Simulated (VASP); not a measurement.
Input:

```xyz
2
Lattice="0.0000 2.9181 2.9181 2.9181 0.0000 2.9181 2.9181 2.9181 0.0000" Properties=species:S:1:pos:R:3 pbc="T T T"
Sn     2.9181     2.9181     5.8362
Sn     1.4591     1.4591     1.4591
```

All values below come from LDA (Ceperley-Alder, Perdew-Zunger), VASP's LDA PAW potentials (set 64) (plane waves; VASP). Numerical set-up: 500 eV cut-off, 11×11×11 Γ-centred mesh, first-order Methfessel-Paxton smearing of 0.10 eV, potentials Sn_d.

Problem. The ions, cell shape and volume at an external pressure of 30.0 GPa are relaxed. What does this cell relax into?

Solution. 
```xyz
2
Lattice="0.0000 2.9174 2.9174 2.9174 0.0000 2.9174 2.9174 2.9174 0.0000" Properties=species:S:1:pos:R:3 pbc="T T T"
Sn     0.0000     0.0000     0.0000
Sn     1.4587     1.4587     1.4587
```
Space group Fd-3m (227), at a tolerance of 0.03 Å.

The compound is Sn in the diamond structure, grey tin, stable below 13 °C at ambient pressure. The starting cell was already compressed to about 30 GPa, so it hardly changes. At this pressure the diamond structure is hypothetical: real tin takes denser structures. Symmetry was kept, so distortions that lower it aren't found.
